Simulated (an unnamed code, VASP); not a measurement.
## C ((8,0) C nanotube): VASP beside the unnamed code

Aim: how closely do two programs agree when they are given the same cell, functional and k mesh? Of the first pair: The structure shown is the start of the unnamed-code relaxation below; VASP solves that cell, so the two are compared at the walk's first step.

Method: plane waves, with VASP 6.6.1 beside it; PBE, in the unnamed code.

**1. Set-up**

The cell holds 32 atoms: 32 C. Its edges and angles: a = 13.063 Å, b = 13.063 Å, c = 4.260 Å, α = 90.0°, β = 90.0°, γ = 90.0°. Vacuum lies along a and b. The structure's axis is c.

**2. The unnamed code: relaxation, PBE**

The unnamed code runs on its default PAW (the set named soft_2) files.

The two programs are compared at the cell with which this relaxation starts, whose forces are those of its first step.

File input.yaml:

```yaml
crystal:
  lattice:
    - [13.063, 0.0, 0.0]
    - [0.0, 13.063, 0.0]
    - [0.0, 0.0, 4.26]
  atoms:
    - { symbol: C, position: [0.260277119, 0.500003684, 0.0] }
    - { symbol: C, position: [0.330491404, 0.669515964, 0.0] }
    - { symbol: C, position: [0.330491404, 0.330491404, 0.0] }
    - { symbol: C, position: [0.500003684, 0.73973025, 0.0] }
    - { symbol: C, position: [0.500003684, 0.260277119, 0.0] }
    - { symbol: C, position: [0.669515964, 0.669515964, 0.0] }
    - { symbol: C, position: [0.669515964, 0.330491404, 0.0] }
    - { symbol: C, position: [0.73973025, 0.500003684, 0.0] }
    - { symbol: C, position: [0.260277119, 0.500003684, 0.333333333] }
    - { symbol: C, position: [0.330491404, 0.669515964, 0.333333333] }
    - { symbol: C, position: [0.330491404, 0.330491404, 0.333333333] }
    - { symbol: C, position: [0.500003684, 0.73973025, 0.333333333] }
    - { symbol: C, position: [0.500003684, 0.260277119, 0.333333333] }
    - { symbol: C, position: [0.669515964, 0.669515964, 0.333333333] }
    - { symbol: C, position: [0.669515964, 0.330491404, 0.333333333] }
    - { symbol: C, position: [0.73973025, 0.500003684, 0.333333333] }
    - { symbol: C, position: [0.278525217, 0.591743069, 0.5] }
    - { symbol: C, position: [0.278525217, 0.408264299, 0.5] }
    - { symbol: C, position: [0.408264299, 0.721482151, 0.5] }
    - { symbol: C, position: [0.408264299, 0.278525217, 0.5] }
    - { symbol: C, position: [0.591743069, 0.721482151, 0.5] }
    - { symbol: C, position: [0.591743069, 0.278525217, 0.5] }
    - { symbol: C, position: [0.721482151, 0.591743069, 0.5] }
    - { symbol: C, position: [0.721482151, 0.408264299, 0.5] }
    - { symbol: C, position: [0.278525217, 0.591743069, 0.833333333] }
    - { symbol: C, position: [0.278525217, 0.408264299, 0.833333333] }
    - { symbol: C, position: [0.408264299, 0.721482151, 0.833333333] }
    - { symbol: C, position: [0.408264299, 0.278525217, 0.833333333] }
    - { symbol: C, position: [0.591743069, 0.721482151, 0.833333333] }
    - { symbol: C, position: [0.591743069, 0.278525217, 0.833333333] }
    - { symbol: C, position: [0.721482151, 0.591743069, 0.833333333] }
    - { symbol: C, position: [0.721482151, 0.408264299, 0.833333333] }
kpoints:
  mp_grid: { grid: [1, 1, 19] }
scf:
  occupations: { method: fermi_dirac, width: 0.05 }
hamiltonian:
  xc: pbe
relax:
  cell: { fix: [a, b, alpha, beta, gamma] }
  max_steps: 60
```

On the command line:

```
dft run input.yaml --threads 8 --pin off --max-ram 16384MiB --backend cpu --events-out ev --progress --plain --runs-dir out
```

Numbers of over 12 decimals in the logs are rounded to 6 here.

What it wrote:

```text
Engine: dft, aarch64-unknown-linux-gnu
Pseudopotentials: kind: paw
Pseudopotential: C, paw, valence charge 4, recommended cutoff 420 eV (normal), C.paw
Functional definition: PBE
  parameter kappa = 0.804
  parameter beta = 0.066725
  exchange = pbe_x(kappa = kappa, mu = beta*pi^2/3)
  correlation = pbe_c(beta = beta)
Crystal: 32 atoms, lattice volume = 726.935 Å³
Basis set: ecut = 420 eV, 14159 PW (Γ), exchange–correlation on 180×180×60 points (8 copies of the dense FFT grid, shifted against one another)
Bands: 96, of which v1, the nominal top of the filled ones, is band 64 counted from 1 (63 counted from 0)
Symmetry: 16 space group operations
Space group: P4/mmm (ITA 123), of the structure as read, at distance tolerance 9.0e-5 Å
k-points: 10 of 19
Non-local potential: C, projectors of the file, l = 0: 2, l = 1: 2, l = 2: 1
PAW form: soft (Blöchl's): semilocal exchange-correlation on the pseudo side does not see the compensation charge
PAW one-centre angular grid: C, 110 points (default); XC on 64 Gauss nodes
Initial density: superposition of atomic densities (neutral atoms: chi_scale 0, normalization atom), corrected by the library's trained network
Initial wavefunctions: pseudopotential atomic-orbital guess
Functional: x = pbe(κ = 0.804, μ = 0.219515), c = pbe(β = 0.066725)
SCF iter   1: F=—  HF=-8023.439823 eV  |F-HF|=—  |Δ(HF+E_count)|=         —  Δρ=3.05e-3  dr2=4.60e-2  ethr=1.77e-3  ⟨swp⟩=13.0  Hψ=6830  notcnv=0  defer=107
preconditioner: auto → Resta (q_TF=auto, 2.043 Å⁻¹)  ε∞=2.2  [insulator: Δε(μ)=0.568 eV  Ē_g=14.292 eV  σ=0.050 eV  W_gap=0.99  n_scr=110 (ndim 8)  ℏωp=15.6 eV  f_vac=0.583  D(μ)=0.03/eV (n_scr^D=0)  ε∞_Penn≈2.2  vacuum switching on, ρ_ref=1.5e-2 e/Å³]
SCF iter   2: F=—  HF=-8023.462562 eV  |F-HF|=—  |Δ(HF+E_count)|=   2.27e-2  Δρ=1.64e-3  dr2=1.35e-2  ethr=3.60e-5  ⟨swp⟩=2.0  Hψ=1443  notcnv=0  defer=177
SCF iter   3: F=—  HF=-8023.471069 eV  |F-HF|=—  |Δ(HF+E_count)|=   8.51e-3  Δρ=2.27e-4  dr2=7.29e-4  ethr=1.05e-5  ⟨swp⟩=3.2  Hψ=1332  notcnv=0  defer=177
SCF iter   4: F=—  HF=-8023.471028 eV  |F-HF|=—  |Δ(HF+E_count)|=   4.05e-5  Δρ=8.50e-5  dr2=3.21e-5  ethr=5.69e-7  ⟨swp⟩=2.0  Hψ=1222  notcnv=0  defer=177
SCF iter   5: F=—  HF=-8023.471074 eV  |F-HF|=—  |Δ(HF+E_count)|=   4.62e-5  Δρ=2.11e-5  dr2=3.10e-6  ethr=2.51e-8  ⟨swp⟩=2.0  Hψ=1466  notcnv=0  defer=183
SCF iter   6: F=—  HF=-8023.471073 eV  |F-HF|=—  |Δ(HF+E_count)|=   1.06e-6  Δρ=6.75e-6  dr2=3.05e-7  ethr=2.42e-9  ⟨swp⟩=2.0  Hψ=1263  notcnv=0  defer=183
SCF iter   7: F=-8023.471073 eV  HF=-8023.471073 eV  |F-HF|=3.77e-8  |Δ(HF+E_count)|=   6.11e-8  Δρ=2.90e-6  dr2=6.38e-8  ethr=7.81e-11  ⟨swp⟩=4.6  Hψ=2956  notcnv=0
SCF 1 converged in 7 iterations: F = -8023.471073 eV  dr2 = 6.38e-8
  greatest PAW one-centre occupation: 0.676 electrons in one spin orbital (limit 2), on the C atom at site 12 (counted from 0), in its partial waves of l = 0
relax step   1: F+E_penalty+E_count = -8023.47107315 eV  Δ(F+E_penalty+E_count) = +0.000e0 eV  max|allowed force component| = 4.821e-1 eV/Å  Δτ_max = 0.0000 Å  P = +2.979 GPa  Ω = 726.935 Å³  fix = [a, b, alpha, beta, gamma]  reactions: a +3.677, b +3.677 GPa  (7 SCF iters, dr2 threshold 1.00e-7 eV, accepted)
[...]
relax step   4: F+E_penalty+E_count = -8023.77557609 eV  Δ(F+E_penalty+E_count) = -1.736e-3 eV  max|allowed force component| = 4.238e-3 eV/Å  Δτ_max = 0.0011 Å  P = -0.008 GPa  Ω = 728.103 Å³  energy of the carried Pulay correction = -1.531e-3 eV  fix = [a, b, alpha, beta, gamma]  reactions: a -0.015, b -0.015 GPa  (4 SCF iters, dr2 threshold 7.49e-7 eV, accepted)
[...]
relax step   5: F+E_penalty+E_count = -8023.77688230 eV  Δ(F+E_penalty+E_count) = -1.306e-3 eV  max|allowed force component| = 4.273e-3 eV/Å  Δτ_max = 0.0000 Å  P = -0.003 GPa  Ω = 728.103 Å³  fix = [a, b, alpha, beta, gamma]  reactions: a -0.003, b -0.003 GPa  stress off target by 1.07e-3 GPa on what of the cell is left free  SCF on the basis re-selected at this cell (its energy is not comparable with the rows above)  (5 SCF iters)
basis re-selected at this cell: Δ(F+E_penalty+E_count) = -1.306e-3 eV, ΔP = +0.005 GPa vs the last step (what re-selecting the basis moved, of the pressure what is left beyond the Pulay correction that the steps carried, after the strain that the cell walked since its last selection, with what the two solves' SCF thresholds leave and, on support functions, any second-order correction that the steps lacked; it is no m [...]
SCF converged after 5 iterations
Free energy (F): -8023.776882 eV
Harris-Foulkes:  -8023.776882 eV  (|F-HF|=5.65e-9)
Internal energy: -8023.776477 eV  (E = F + TS)
E sigma→0 (E₀):  -8023.776680 eV
Entropy (-TS):   -0.000405 eV (-0.013 meV/atom)
Fermi energy:    -0.069082 eV
--- Per-component energies (eV) ---
  E_band       = -1162.739904
  E_kinetic    = 2901.724775
  E_local      = -26051.295328  (includes V_loc(G=0)·N_el)
  E_nonlocal   = 871.931011
  E_hartree    = 11614.066255
  E_xc         = -1532.272502
  E_vxc        = -1896.747118  (∫ρ·V_xc dr)
  E_paw        = -3178.018903  (= ΣΔE_a)
  E_vpaw       = -216.486093  (= ΣTr[D̂ρ^β])
  E_aug_tail   = 0.000236  (compensation charges beyond the density's cutoff)
  E_ewald      = 7350.087979
  E_smearing   = -0.000405  (= −TS)
  E_closure    = -0.000000  (closes the sum)
  Σ components = -8023.776882   (vs F -8023.776882, Δ=0.00e0)
--- Forces (eV/Å), atoms counted from 1 ---
  atom   1  C     -0.00012637    -0.00000000    -0.00422686
  atom   2  C     -0.00016488     0.00016488    -0.00427348
  atom   3  C     -0.00016488    -0.00016488    -0.00427348
  atom   4  C      0.00000000     0.00012637    -0.00422686
  atom   5  C     -0.00000000    -0.00012637    -0.00422686
  atom   6  C      0.00016488     0.00016488    -0.00427348
  atom   7  C      0.00016488    -0.00016488    -0.00427348
  atom   8  C      0.00012637     0.00000000    -0.00422686
  atom   9  C     -0.00012637    -0.00000000     0.00422686
  atom  10  C     -0.00016488     0.00016488     0.00427348
  atom  11  C     -0.00016488    -0.00016488     0.00427348
  atom  12  C      0.00000000     0.00012637     0.00422686
  atom  13  C     -0.00000000    -0.00012637     0.00422686
  atom  14  C      0.00016488     0.00016488     0.00427348
  atom  15  C      0.00016488    -0.00016488     0.00427348
  atom  16  C      0.00012637     0.00000000     0.00422686
  atom  17  C     -0.00037786    -0.00011149    -0.00375965
  atom  18  C     -0.00037786     0.00011149    -0.00375965
  atom  19  C      0.00011149     0.00037786    -0.00375965
  atom  20  C      0.00011149    -0.00037786    -0.00375965
  atom  21  C     -0.00011149     0.00037786    -0.00375965
  atom  22  C     -0.00011149    -0.00037786    -0.00375965
  atom  23  C      0.00037786    -0.00011149    -0.00375965
  atom  24  C      0.00037786     0.00011149    -0.00375965
  atom  25  C     -0.00037786    -0.00011149     0.00375965
  atom  26  C     -0.00037786     0.00011149     0.00375965
  atom  27  C      0.00011149     0.00037786     0.00375965
  atom  28  C      0.00011149    -0.00037786     0.00375965
  atom  29  C     -0.00011149     0.00037786     0.00375965
  atom  30  C     -0.00011149    -0.00037786     0.00375965
  atom  31  C      0.00037786    -0.00011149     0.00375965
  atom  32  C      0.00037786     0.00011149     0.00375965
  max |Σ_I F_I| component: 2.60e-18 eV/Å
--- Stress (GPa, compression-positive) ---
       -0.003246      -0.000000       0.000000
       -0.000000      -0.003246      -0.000000
        0.000000      -0.000000      -0.001070
  P = ⅓ Tr σ = -0.0025 GPa (-0.025 kbar)
--- Relaxed structure (4 steps of the walk, 4 accepted, 1 SCFs on fresh bases) ---
  F+E_penalty+E_count = -8023.77688230 eV   max|allowed force component| = 4.273e-3 eV/Å   (the final SCF, on the basis selected at the relaxed cell)
  cell:  # Å, volume = 728.1027 Å³
    - [13.063, 0, 0]
    - [0, 13.063, 0]
    - [0, 0, 4.266844]
  atoms:
    - { symbol: C, position: [0.256180, 0.500000, 0.00062471] }
    - { symbol: C, position: [0.327589, 0.672411, 0.000629931] }
    - { symbol: C, position: [0.327589, 0.327589, 0.000629931] }
    - { symbol: C, position: [0.500000, 0.743820, 0.00062471] }
    - { symbol: C, position: [0.500000, 0.256180, 0.00062471] }
    - { symbol: C, position: [0.672411, 0.672411, 0.000629931] }
    - { symbol: C, position: [0.672411, 0.327589, 0.000629931] }
    - { symbol: C, position: [0.743820, 0.500000, 0.00062471] }
    - { symbol: C, position: [0.256180, 0.500000, 0.332709] }
    - { symbol: C, position: [0.327589, 0.672411, 0.332703] }
    - { symbol: C, position: [0.327589, 0.327589, 0.332703] }
    - { symbol: C, position: [0.500000, 0.743820, 0.332709] }
    - { symbol: C, position: [0.500000, 0.256180, 0.332709] }
    - { symbol: C, position: [0.672411, 0.672411, 0.332703] }
    - { symbol: C, position: [0.672411, 0.327589, 0.332703] }
    - { symbol: C, position: [0.743820, 0.500000, 0.332709] }
    - { symbol: C, position: [0.274735, 0.593308, 0.500626] }
    - { symbol: C, position: [0.274735, 0.406692, 0.500626] }
    - { symbol: C, position: [0.406692, 0.725265, 0.500626] }
    - { symbol: C, position: [0.406692, 0.274735, 0.500626] }
    - { symbol: C, position: [0.593308, 0.725265, 0.500626] }
    - { symbol: C, position: [0.593308, 0.274735, 0.500626] }
    - { symbol: C, position: [0.725265, 0.593308, 0.500626] }
    - { symbol: C, position: [0.725265, 0.406692, 0.500626] }
    - { symbol: C, position: [0.274735, 0.593308, 0.832708] }
    - { symbol: C, position: [0.274735, 0.406692, 0.832708] }
    - { symbol: C, position: [0.406692, 0.725265, 0.832708] }
    - { symbol: C, position: [0.406692, 0.274735, 0.832708] }
    - { symbol: C, position: [0.593308, 0.725265, 0.832708] }
    - { symbol: C, position: [0.593308, 0.274735, 0.832708] }
    - { symbol: C, position: [0.725265, 0.593308, 0.832708] }
    - { symbol: C, position: [0.725265, 0.406692, 0.832708] }
```

It took 31 s on 8 threads of Arm Neoverse V2, shared host; peak memory 3.3 GiB.

Reading the cycles: dr2 is the Hartree energy of the density residual (eV), the measure of convergence; HF is the Harris–Foulkes estimate of the energy, which meets the free energy F at convergence.

**3. VASP: single point, PBE, start cell, pair 1**

The same cell, functional, mesh and smearing now go to VASP, with its own data sets.

Lines of VASP's logs that name or quote its potential files are left out.

File INCAR:

```
SYSTEM = C
PREC = Accurate
ENCUT = 520
EDIFF = 1E-06
NELM = 120
ISMEAR = -1
SIGMA = 0.05
LREAL = Auto
ALGO = Normal
GGA = PE
NBANDS = 88
LORBIT = 11
LWAVE = .FALSE.
LCHARG = .FALSE.
ISIF = 2
LASPH = .TRUE.
GGA_COMPAT = .FALSE.
EFERMI = MIDGAP
KPAR = 4
```

File POSCAR:

```
C
1.0
   13.0630000000      0.0000000000      0.0000000000
    0.0000000000     13.0630000000      0.0000000000
    0.0000000000      0.0000000000      4.2600000000
C
32
Direct
    0.2602734441      0.5000000000      0.0000000000
    0.3304877134      0.6695122866      0.0000000000
    0.3304877134      0.3304877134      0.0000000000
    0.5000000000      0.7397265559      0.0000000000
    0.5000000000      0.2602734441      0.0000000000
    0.6695122866      0.6695122866      0.0000000000
    0.6695122866      0.3304877134      0.0000000000
    0.7397265559      0.5000000000      0.0000000000
    0.2602734441      0.5000000000      0.3333333333
    0.3304877134      0.6695122866      0.3333333333
    0.3304877134      0.3304877134      0.3333333333
    0.5000000000      0.7397265559      0.3333333333
    0.5000000000      0.2602734441      0.3333333333
    0.6695122866      0.6695122866      0.3333333333
    0.6695122866      0.3304877134      0.3333333333
    0.7397265559      0.5000000000      0.3333333333
    0.2785215494      0.5917394167      0.5000000000
    0.2785215494      0.4082605833      0.5000000000
    0.4082605833      0.7214784506      0.5000000000
    0.4082605833      0.2785215494      0.5000000000
    0.5917394167      0.7214784506      0.5000000000
    0.5917394167      0.2785215494      0.5000000000
    0.7214784506      0.5917394167      0.5000000000
    0.7214784506      0.4082605833      0.5000000000
    0.2785215494      0.5917394167      0.8333333333
    0.2785215494      0.4082605833      0.8333333333
    0.4082605833      0.7214784506      0.8333333333
    0.4082605833      0.2785215494      0.8333333333
    0.5917394167      0.7214784506      0.8333333333
    0.5917394167      0.2785215494      0.8333333333
    0.7214784506      0.5917394167      0.8333333333
    0.7214784506      0.4082605833      0.8333333333
```

File KPOINTS:

```
Automatic mesh
0
Gamma
1 1 19
0 0 0
```

PAW data sets: C (PBE family, release 64).

On the command line:

```
mpirun -np 4 vasp_std
```

What it wrote:

```text
[banner, memory and clock lines left out]
running    4 mpi-ranks, on    1 nodes
[...]
LDA part: xc-table for (Slater+PW92), standard interpolation
 POSCAR, INCAR and KPOINTS ok, starting setup
[...]
entering main loop
       N       E                     dE             d eps       ncg     rms          rms(c)
DAV:   1     0.980778624455E+03    0.98078E+03   -0.55185E+04  1808   0.120E+03
DAV:   2    -0.165028338936E+03   -0.11458E+04   -0.10931E+04  2472   0.290E+02
DAV:   3    -0.305706962825E+03   -0.14068E+03   -0.13943E+03  2136   0.104E+02
DAV:   4    -0.309797805914E+03   -0.40908E+01   -0.40713E+01  2296   0.209E+01
[...]
DAV:  18    -0.288513955012E+03   -0.36040E-05   -0.31091E-06  1568   0.414E-03    0.112E-03
DAV:  19    -0.288513956785E+03   -0.17734E-05   -0.20742E-07  1320   0.142E-03    0.585E-04
DAV:  20    -0.288513957641E+03   -0.85540E-06   -0.86049E-08  1320   0.779E-04
   1 F= -.28851396E+03 E0= -.28851373E+03  d E =-.464303E-03
```

From OUTCAR (step 3):

```text
  Total       17.3431743     17.3431743      8.3602423      0.0000000      0.0000000      0.0000000
  in kB       38.2246676     38.2246676     18.4261243      0.0000000      0.0000000      0.0000000
  external PRESSURE =      31.6251531 kB  Pullay stress =       0.0000000 kB

 POSITION                                       TOTAL-FORCE (eV/Angst)
 -----------------------------------------------------------------------------------
      3.39995      6.53150      0.00000        -0.352052     -0.000000      0.484603
      4.31716      8.74584      0.00000        -0.248674      0.248674      0.487813
      4.31716      4.31716      0.00000        -0.248674     -0.248674      0.487813
      6.53150      9.66305      0.00000         0.000000      0.352052      0.484603
      6.53150      3.39995      0.00000         0.000000     -0.352052      0.484603
      8.74584      8.74584      0.00000         0.248674      0.248674      0.487813
      8.74584      4.31716      0.00000         0.248674     -0.248674      0.487813
      9.66305      6.53150      0.00000         0.352052     -0.000000      0.484603
      3.39995      6.53150      1.42000        -0.352052     -0.000000     -0.484603
      4.31716      8.74584      1.42000        -0.248674      0.248674     -0.487813
      4.31716      4.31716      1.42000        -0.248674     -0.248674     -0.487813
      6.53150      9.66305      1.42000         0.000000      0.352052     -0.484603
      6.53150      3.39995      1.42000         0.000000     -0.352052     -0.484603
      8.74584      8.74584      1.42000         0.248674      0.248674     -0.487813
[...]
-----------------------------------------------------------------------------------
    total drift:                                0.000000     -0.000000      0.000132

  FREE ENERGIE OF THE ION-ELECTRON SYSTEM (eV)
  ---------------------------------------------------
  free  energy   TOTEN  =      -288.5139576407 eV

  energy  without entropy=     -288.5134933379  energy(sigma->0) =     -288.51372549

[... 3 further parts left out ...]
[key lines of the parts left out:]
E-fermi :  -0.8040
```

**4. Comparison**

Known differences besides the potentials themselves: the cutoff is 420 eV in the unnamed code and 520 eV in VASP (PREC = Accurate, projectors in real space). Total energies have different zeros and are not compared.

Forces on 10 of the 32 atoms, those with the largest forces and the largest differences (eV/Å; atoms numbered as in POSCAR):

| atom | unnamed code x, y, z | VASP x, y, z |
| --- | --- | --- |
| C1 | -0.334, 0.000, 0.481 | -0.352, 0.000, 0.485 |
| C2 | -0.236, 0.236, 0.482 | -0.249, 0.249, 0.488 |
| C3 | -0.236, -0.236, 0.482 | -0.249, -0.249, 0.488 |
| C4 | 0.000, 0.334, 0.481 | 0.000, 0.352, 0.485 |
| C6 | 0.236, 0.236, 0.482 | 0.249, 0.249, 0.488 |
| C7 | 0.236, -0.236, 0.482 | 0.249, -0.249, 0.488 |
| C8 | 0.334, 0.000, 0.481 | 0.352, 0.000, 0.485 |
| C11 | -0.236, -0.236, -0.482 | -0.249, -0.249, -0.488 |
| C14 | 0.236, 0.236, -0.482 | 0.249, 0.249, -0.488 |
| C15 | 0.236, -0.236, -0.482 | 0.249, -0.249, -0.488 |

The forces differ by 9.1 meV/Å r.m.s., which is 2.6 % of the r.m.s. force of 0.346 eV/Å (both taken over all components).

**5. The unnamed code: relaxation, PBE**

This run makes the geometry at which the two programs are then compared. The cell compared in this pair holds 728.10 Å³, against 726.93 Å³ for the pair before.

The structure compared here is the end of the unnamed-code relaxation.

This is the run of step 2 again, met here at its other cell.

[end of part 1 of 2]

[Lines on the potential files, build, host, timing and source positions are cut from VASP's logs without a mark.]

[Logs are printed without paths, hosts, clocks, repeated set-up lines and the standing remarks that a program may print on its own settings, such as how far it seeks lower states.]

[Hosts, paths, dates, database ids (printed as entryN), source tags and the programs' standing remarks are cut or masked in the printed files.]

[VASP runs that did not converge can be left out without a line of their own.]
